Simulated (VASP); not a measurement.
These are PBE GGA with D3 dispersion (Becke-Johnson damping), VASP's PBE PAW potentials (set 64) (plane waves; VASP) values and carry that method's errors.

The input files of a VASP run:

**INCAR**
```
! general
SYSTEM =Bi2Se3 monolayer
PREC   =Normal
ENCUT  =400
LREAL  =.FALSE.   ! projection in real space or not
LASPH  =.TRUE.

! electronic loop
EDIFF  =1E-6   ! SCF stop (eV)
NELM   =100
NELMIN =4
ALGO   =Normal
LMAXMIX=4   ! l cut-off of mixed one-centre charges

! smearing
ISMEAR =0   ! Gaussian
SIGMA  =0.05   ! width (eV)

! functional
GGA    =PE   ! PBE
IVDW   =12   ! D3, Becke-Johnson

! output
LWAVE  =.FALSE.
LCHARG =.FALSE.
LORBIT =11   ! lm-projected
LVHAR  =.TRUE.
```

File KPOINTS:
```
Automatic mesh
0
gamma
 12 12 1
```

### POSCAR
```
Bi2Se3 monolayer
1
    4.1312375803     0.0000000000     0.0000000000
   -2.0656187901     3.5777565216     0.0000000000
    0.0000000000     0.0000000000    23.0464156610
Bi Se
2 3
Direct
  0.3333330000   0.6666670000   0.4163125613
  0.0000000000   0.0000000000   0.5836874387
  1.0000000000   1.0000000000   0.3478620799
  0.6666670000   0.3333330000   0.5000000000
  0.3333330000   0.6666670000   0.6521379201
```

POTCAR, in this order: Bi_d Se (PBE.64 set). Program: vasp_std. Read from the step before: WAVECAR.

The resulting files:

OUTCAR:
```
 ion  position               nearest neighbor table
   1  0.333  0.667  0.416-   3 2.86   3 2.86   3 2.86   4 3.07   4 3.07   4 3.07
   2  0.000  0.000  0.584-   5 2.86   5 2.86   5 2.86   4 3.07   4 3.07   4 3.07
   3  0.000  0.000  0.348-   1 2.86   1 2.86   1 2.86
   4  0.667  0.333  0.500-   1 3.07   2 3.07   1 3.07   2 3.07   2 3.07   1 3.07
   5  0.333  0.667  0.652-   2 2.86   2 2.86   2 2.86
  LATTYP: Found a hexagonal cell.
 ALAT       =     4.1312375803
 C/A-ratio  =     5.5785742681
 Subroutine PRICEL returns:
 Original cell was already a primitive cell.
 Subroutine GETGRP returns: Found 12 space group operations
The static configuration has the point symmetry C_3v.
 The point group associated with its full space group is D_3d.
The dynamic configuration has the point symmetry C_3v.
 Subroutine INISYM returns: Found 12 space group operations
 Subroutine IBZKPT returns following result:
 Found     19 irreducible k-points:

 Following reciprocal coordinates:
            Coordinates               Weight
  0.000000  0.000000  0.000000      1.000000
  0.083333 -0.000000  0.000000      6.000000
  0.166667  0.000000  0.000000      6.000000
  0.250000 -0.000000  0.000000      6.000000
...
```

File OSZICAR:
```
       N       E                     dE             d eps       ncg     rms          rms(c)
DAV:   1    -0.201995505254E+02   -0.20200E+02   -0.19405E-03  1080   0.620E-01    0.183E-03
DAV:   2    -0.201995502022E+02    0.32316E-06   -0.92514E-07   780   0.107E-02    0.786E-04
DAV:   3    -0.201995501730E+02    0.29159E-07   -0.32154E-07   616   0.528E-03    0.486E-04
DAV:   4    -0.201995502401E+02   -0.67043E-07   -0.86247E-08   580   0.340E-03
   1 F= -.21794104E+02 E0= -.21794104E+02  d E =-.987211E-19
```

File OUTCAR:
```
------------------------ aborting loop because EDIFF is reached ----------------------------------------
 Edisp (eV)   -1.59455
  FORCE on cell =-STRESS in cart. coord.  units (eV):
  Direction    XX          YY          ZZ          XY          YZ          ZX
  --------------------------------------------------------------------------------------
  Total      -0.12588    -0.12588     0.06588    -0.00000    -0.00000     0.00000
  in kB      -0.59208    -0.59208     0.30986    -0.00000    -0.00000     0.00000
  external pressure =       -0.29 kB  Pullay stress =        0.00 kB
  volume of cell :      340.64
      direct lattice vectors                 reciprocal lattice vectors
     4.131237580  0.000000000  0.000000000     0.242058216  0.139752383  0.000000000
    -2.065618790  3.577756522  0.000000000     0.000000000  0.279504766  0.000000000
     0.000000000  0.000000000 23.046415661     0.000000000  0.000000000  0.043390695
 POSITION                                       TOTAL-FORCE (eV/Angst)
 -----------------------------------------------------------------------------------
     -0.00000      2.38517      9.59451         0.000000      0.000000     -0.028174
      0.00000      0.00000     13.45190        -0.000000     -0.000000      0.028174
      0.00000      0.00000      8.01697        -0.000000      0.000000     -0.004948
      2.06562      1.19258     11.52321         0.000000      0.000000     -0.000000
     -0.00000      2.38517     15.02944        -0.000000     -0.000000      0.004948
 -----------------------------------------------------------------------------------
    total drift:                                0.002127     -0.001227      0.001051
  FREE ENERGIE OF THE ION-ELECTRON SYSTEM (eV)
  ---------------------------------------------------
  free  energy   TOTEN  =       -21.7941041398 eV

  energy  without entropy=      -21.7941041398  energy(sigma->0) =      -21.79410414

 total charge

# of ion       s       p       d       tot
------------------------------------------
    1        1.623   1.052   9.963  12.638
    2        1.623   1.052   9.963  12.638
    3        1.483   2.278   0.019   3.780
    4        1.470   2.332   0.021   3.824
    5        1.483   2.278   0.019   3.780
--------------------------------------------------
tot          7.683   8.992  19.984  36.660
```
(Selected blocks of OUTCAR.)

The cell is a sheet with vacuum, built from Bi2Se3 (tetradymite).
